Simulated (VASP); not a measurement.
# 1 units of PbZrO3 (001), ZrO2 faces on Al(100) in VASP, part 2 of 2

Wanted: how 1 units of PbZrO3 (001), ZrO2 faces on Al(100) relaxes, and what it costs to take an electron out.

VASP 6.6.1; PBEsol with D3(BJ); plane waves and PAW (Al, Zr_sv, O, Pb).

So far. Step 3 (Going on with the relaxation): The run ended after 6 ionic steps, 0.001 eV below its first step, once the forces on the free atoms met EDIFFG = -0.03. Step 4 (Potential and states of the slab): The vacuum level lies 3.41 eV above the Fermi level at the upper face; the two faces differ by 1.02 eV, the step that the slab's dipole of -0.098 e·Å makes.

### Step 5. The slab in a field, field -0.1 (continued)

Force by atom:

| atom | x (eV/Å) | y (eV/Å) | z (eV/Å) | size |
| --- | --- | --- | --- | --- |
| Al1 | 0.0000 | 0.0000 | 0.0139 | 0.0139 |
| Al2 | 0.0000 | 0.0000 | 0.0139 | 0.0139 |
| Al3 | 0.0000 | 0.0000 | 0.0079 | 0.0079 |
| Al4 | 0.0000 | 0.0000 | 0.0105 | 0.0105 |
| Al5 | 0.0000 | 0.0000 | 0.0218 | 0.0218 |
| Al6 | 0.0000 | 0.0000 | 0.0218 | 0.0218 |
| Al7 | 0.0000 | 0.0000 | 0.0221 | 0.0221 |
| Al8 | 0.0000 | 0.0000 | 0.0065 | 0.0065 |
| Zr9 | 0.0000 | 0.0000 | 0.0495 | 0.0495 |
| Zr10 | 0.0000 | 0.0000 | 0.0690 | 0.0690 |
| O11 | 0.0000 | 0.0000 | -0.0464 | 0.0464 |
| O12 | 0.0000 | 0.0000 | -0.0464 | 0.0464 |
| O13 | 0.0000 | 0.0000 | -0.0821 | 0.0821 |
| O14 | 0.0000 | 0.0000 | -0.0595 | 0.0595 |
| O15 | 0.0000 | 0.0000 | -0.0595 | 0.0595 |
| Pb16 | 0.0000 | 0.0000 | 0.0570 | 0.0570 |

Energy at zero smearing: -102.33471 eV.

### Step 6. The slab in a field, field 0.1

Contents of INCAR:

```
SYSTEM = Zr2Al8PbO5
PREC = Normal
ENCUT = 400
EDIFF = 1E-06
NELM = 120
ISMEAR = -1
SIGMA = 0.1
LREAL = Auto
ALGO = Fast
GGA = PS
IVDW = 12
NBANDS = 57
LORBIT = 11
LWAVE = .FALSE.
LCHARG = .FALSE.
KPAR = 4
IDIPOL = 3
LDIPOL = .TRUE.
DIPOL = 0.5 0.5 0.514
EFIELD = 0.1
LVHAR = .TRUE.
```

Contents of POSCAR:

```
Zr2Al8PbO5
1.0
    4.1600000000      0.0000000000      0.0000000000
    0.0000000000      4.1600000000      0.0000000000
    0.0000000000      0.0000000000     31.2141469282
Al Zr O Pb
8 2 5 1
Direct
    0.0000000000      0.5000000000      0.2935150335
    0.5000000000      0.0000000000      0.2935150335
    0.0000000000      0.0000000000      0.3567412274
    0.5000000000      0.5000000000      0.3581571872
    0.0000000000      0.5000000000      0.4203471494
    0.5000000000      0.0000000000      0.4203471494
    0.0000000000      0.0000000000      0.4775793883
    0.5000000000      0.5000000000      0.4971691575
    0.0000000000      0.0000000000      0.5746216156
    0.0000000000      0.0000000000      0.7009495119
    0.5000000000      0.0000000000      0.5757202468
    0.0000000000      0.5000000000      0.5757202468
    0.0000000000      0.0000000000      0.6388954790
    0.5000000000      0.0000000000      0.7020489248
    0.0000000000      0.5000000000      0.7020489248
    0.5000000000      0.5000000000      0.6415131356
```

Contents of KPOINTS:

```
Automatic mesh
0
Gamma
8 8 1
0 0 0
```

The projector-augmented-wave data sets are Al, Zr_sv, O and Pb (PBE family, release 64).

Started as:

```bash
mpirun -np 4 vasp_std
```

The job ended after 3.1 min (4 MPI ranks of Intel Xeon Platinum 8488C (Sapphire Rapids), shared host; peak memory 1.5 GiB; 11 min of CPU time).

Numbers from this step:

```yaml
electronic_cycles: 32
free_energy_toten: -102.3732 eV
energy_at_zero_smearing: -102.3155 eV
fermi_energy: 1.114 eV
dipole_moment: 0, 0, 0.04361 e·Å
```

The planar average of the electrostatic potential oscillates, so the rows of the table below give means over windows of 2 Å about each position, cut where the curve ends. Its maxima inside the range that stand out by 2 % of the span (Å: eV): 0.8: 5.10, 10.1: -1.95, 12.1: -2.16, 14.1: -1.90, 16.8: 1.55, 18.9: -0.710, 20.9: -2.78, 24.2: 3.18. Its minima: 9.2: -14.2, 11.1: -14.3, 13.2: -14.3, 15.2: -10.7, 17.9: -14.0, 20.0: -8.67, 21.9: -14.1.

Zero at the Fermi level. Planar average of the electrostatic potential against height; means over each step:

| height (Å) | planar average of the electrostatic potential (eV) |
| --- | --- |
| 0 | 4.09 |
| 2 | 4.98 |
| 4 | 4.78 |
| 6 | 4.54 |
| 8 | -0.375 |
| 10 | -7.48 |
| 12 | -7.78 |
| 14 | -7.02 |
| 16 | -3.87 |
| 18 | -6.89 |
| 20 | -5.15 |
| 22 | -6.97 |
| 24 | 3.01 |
| 26 | 3.04 |
| 28 | 2.84 |
| 30 | 2.64 |

Force by atom:

| atom | x (eV/Å) | y (eV/Å) | z (eV/Å) | size |
| --- | --- | --- | --- | --- |
| Al1 | 0.0000 | 0.0000 | 0.0111 | 0.0111 |
| Al2 | 0.0000 | 0.0000 | 0.0111 | 0.0111 |
| Al3 | 0.0000 | 0.0000 | 0.0089 | 0.0089 |
| Al4 | 0.0000 | 0.0000 | 0.0126 | 0.0126 |
| Al5 | 0.0000 | 0.0000 | 0.0231 | 0.0231 |
| Al6 | 0.0000 | 0.0000 | 0.0231 | 0.0231 |
| Al7 | 0.0000 | 0.0000 | 0.0323 | 0.0323 |
| Al8 | 0.0000 | 0.0000 | -0.0231 | 0.0231 |
| Zr9 | 0.0000 | 0.0000 | -0.0839 | 0.0839 |
| Zr10 | 0.0000 | 0.0000 | -0.0983 | 0.0983 |
| O11 | 0.0000 | 0.0000 | 0.0170 | 0.0170 |
| O12 | 0.0000 | 0.0000 | 0.0170 | 0.0170 |
| O13 | 0.0000 | 0.0000 | 0.0663 | 0.0663 |
| O14 | 0.0000 | 0.0000 | 0.0169 | 0.0169 |
| O15 | 0.0000 | 0.0000 | 0.0169 | 0.0169 |
| Pb16 | 0.0000 | 0.0000 | -0.0509 | 0.0509 |

Energy at zero smearing: -102.31547 eV.

### Step 7. Derived quantities

This step: slab, PBEsol + D3(BJ); plane waves and PAW (VASP 6.6.1).

This step runs nothing: it gathers the runs above.

This step gave:

```
polarisability per area of the slab or monolayer : 1.172 Å
```

VASP counts both for electrons: a positive EFIELD is a field along -c, and a positive dipole, in electrons times A, points along -c. Field, by row:

| EFIELD (eV/Å) | dipole along z (e Å) | energy change (eV) |
| --- | --- | --- |
| -0.1 | -0.238 | -0.01666 |
| 0 | -0.09776 | 0 |
| 0.1 | 0.04361 | 0.002577 |

The polarisability is the slope of the dipole against the field, as a volume for each unit of area.

### Step 8. Slab, other settings: ISMEAR = 1 and SIGMA = 0.02

This step: PBEsol with D3(BJ); plane waves and PAW (Al, Zr_sv, O, Pb) (VASP 6.6.1).

The run is repeated with some settings moved, to see what they change.

INCAR: that of step 6 with these lines changed.

```diff
@@ -5,4 +5,4 @@
 NELM = 120
-ISMEAR = -1
-SIGMA = 0.1
+ISMEAR = 1
+SIGMA = 0.02
 LREAL = Auto
@@ -19,3 +19,3 @@
 DIPOL = 0.5 0.5 0.514
-EFIELD = 0.1
 LVHAR = .TRUE.
+LVACPOTAV = .TRUE.
```

POSCAR is that of step 6.

KPOINTS is that of step 6.

Started as:

```bash
mpirun -np 4 vasp_std
```

Run time: 4.2 min. Hardware: 4 MPI ranks; peak memory 1.5 GiB; 15 min of CPU time.

Numbers from this step:

| Item | Value |
| --- | --- |
| electronic cycles | 44 |
| free energy (TOTEN) | -102.3236 eV |
| energy at zero smearing | -102.3237 eV |
| Fermi energy | 1.075 eV |
| dipole moment | 0, 0, -0.09632 e·Å |
| vacuum levels | 4.454, 5.453 eV |
| work functions of the upper and lower face | 3.378, 4.378 eV |

Settings moved on purpose: ISMEAR = 1 and SIGMA = 0.02.

Against the run that it repeats, NBANDS also differs.

The two runs compared:

| quantity | this run | the run it repeats | difference |
| --- | --- | --- | --- |
| energy at zero smearing (eV) | -102.32 | -102.32 | -0.00560 |
| free energy (TOTEN) (eV) | -102.32 | -102.38 | 0.0523 |
| Fermi energy (eV) | 1.0755 | 1.0462 | 0.0293 |
| electronic cycles | 44 | 33 | 11 |

The total energy moves by -0.4 meV an atom.

### Step 9. Results

```json
{
 "work function of the clean slab": "3.41 eV",
 "polarisability per area of the slab or monolayer": "1.17 Å"
}
```

**Reading.** The work function is 3.41 eV at the upper face and 4.43 eV at the lower. The atom that ends on top (O) moved inwards by 0.30 Å, counted from the mean of all atoms. Spin-orbit coupling is left out, which matters for the heavy elements here. The cell in the plane was kept as given and was not relaxed here.

[Lines on the potential files, build, host, timing and source positions are cut from VASP's logs without a mark.]

[Logs are printed without paths, hosts, clocks, repeated set-up lines and the standing remarks that a program may print on its own settings, such as how far it seeks lower states.]

[Hosts, paths, dates, database ids (printed as entryN), source tags and the programs' standing remarks are cut or masked in the printed files.]

[Runs that stopped without an error message from VASP are left out.]

[In band tables of VASP the shares of atoms and orbitals are scaled to a sum of 1 inside the atoms' spheres.]
